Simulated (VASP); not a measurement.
Method: optB88-vdW, VASP's PBE PAW potentials (set 64) (plane waves; VASP).

The input files of a VASP run:

INCAR:
```
# general
SYSTEM   = Sn
PREC     = Accurate
ENCUT    = 520   # plane-wave cut-off (eV)
LREAL    = .FALSE.
LASPH    = .TRUE.

# electronic loop
EDIFF    = 1E-6
NELM     = 100   # most electronic steps
ALGO     = Normal
LMAXMIX  = 4   # l cut-off of mixed one-centre charges

# smearing
ISMEAR   = 1   # Methfessel-Paxton
SIGMA    = 0.1   # width (eV)

# functional
GGA      = BO
LUSE_VDW = .TRUE.
AGGAC    = 0.0
PARAM1   = 0.1833333333
PARAM2   = 0.22

# ions
IBRION   = 2
NSW      = 60   # most ionic steps
ISIF     = 3   # ions, shape and volume
EDIFFG   = -0.01   # ionic stop

# output
LWAVE    = .FALSE.
LCHARG   = .FALSE.
```

KPOINTS:
```
Automatic mesh
0
Gamma
9 9 9
0 0 0
```

**POSCAR**
```
Sn
1
   -0.0000000000     3.3160744638     3.3160744638
    3.3160744638     0.0000000000     3.3160744638
    3.3160744638     3.3160744638    -0.0000000000
Sn
2
Direct
  0.0000000000   0.0000000000   0.0000000000
  0.2500000000   0.2500000000   0.2500000000
```

POTCAR, in this order: Sn_d (PBE.64 set). Program: vasp_std.

Output

OSZICAR:
```
       N       E                     dE             d eps       ncg     rms          rms(c)
DAV:   1     0.213638671004E+03    0.21364E+03   -0.15049E+04  1260   0.217E+03
DAV:   2     0.188961571601E+02   -0.19474E+03   -0.19258E+03  1268   0.442E+02
DAV:   3    -0.551156093217E+00   -0.19447E+02   -0.19346E+02  1446   0.147E+02
DAV:   4    -0.117345494891E+01   -0.62230E+00   -0.62134E+00  1436   0.286E+01
DAV:   5    -0.119774015511E+01   -0.24285E-01   -0.24284E-01  1718   0.520E+00    0.268E+00
DAV:   6    -0.115197570956E+01    0.45764E-01   -0.30195E-02  1330   0.195E+00    0.157E+00
DAV:   7    -0.112703948060E+01    0.24936E-01   -0.60587E-02  1382   0.220E+00    0.158E-01
DAV:   8    -0.112807591653E+01   -0.10364E-02   -0.35324E-03  1390   0.710E-01    0.539E-02
DAV:   9    -0.112825470438E+01   -0.17879E-03   -0.25597E-04  1582   0.129E-01    0.177E-02
DAV:  10    -0.112825136665E+01    0.33377E-05   -0.23332E-05  1546   0.515E-02    0.408E-03
DAV:  11    -0.112825261016E+01   -0.12435E-05   -0.23866E-06  1002   0.105E-02    0.177E-03
DAV:  12    -0.112825297518E+01   -0.36502E-06   -0.17909E-07   686   0.423E-03
   1 F= -.11282530E+01 E0= -.11280465E+01  d E =-.112825E+01
```

### OUTCAR
```
------------------------ aborting loop because EDIFF is reached ----------------------------------------
  FORCE on cell =-STRESS in cart. coord.  units (eV):
  Direction    XX          YY          ZZ          XY          YZ          ZX
  --------------------------------------------------------------------------------------
  Total        0.0054317      0.0054317      0.0054317      0.0000000      0.0000000      0.0000000
  in kB        0.1193285      0.1193285      0.1193285      0.0000000      0.0000000      0.0000000
  external PRESSURE =       0.1193285 kB  Pullay stress =       0.0000000 kB
  volume of cell :       72.93
      direct lattice vectors                 reciprocal lattice vectors
     0.000000000  3.316074464  3.316074464    -0.150780691  0.150780691  0.150780691
     3.316074464  0.000000000  3.316074464     0.150780691 -0.150780691  0.150780691
     3.316074464  3.316074464  0.000000000     0.150780691  0.150780691 -0.150780691
 POSITION                                       TOTAL-FORCE (eV/Angst)
 -----------------------------------------------------------------------------------
      0.00000      0.00000      0.00000        -0.000000     -0.000000     -0.000000
      1.65804      1.65804      1.65804         0.000000      0.000000      0.000000
 -----------------------------------------------------------------------------------
    total drift:                                0.000000      0.000000      0.000000
  FREE ENERGIE OF THE ION-ELECTRON SYSTEM (eV)
  ---------------------------------------------------
  free  energy   TOTEN  =        -1.1282529752 eV

  energy  without entropy=       -1.1276334653  energy(sigma->0) =       -1.12804647

 reached required accuracy - stopping structural energy minimisation
```
(Selected blocks of OUTCAR.)

The compound is Sn in the diamond structure, grey tin, stable below 13 °C. It was relaxed first, which changed the volume by +7 %. The start is the result of an earlier pass.
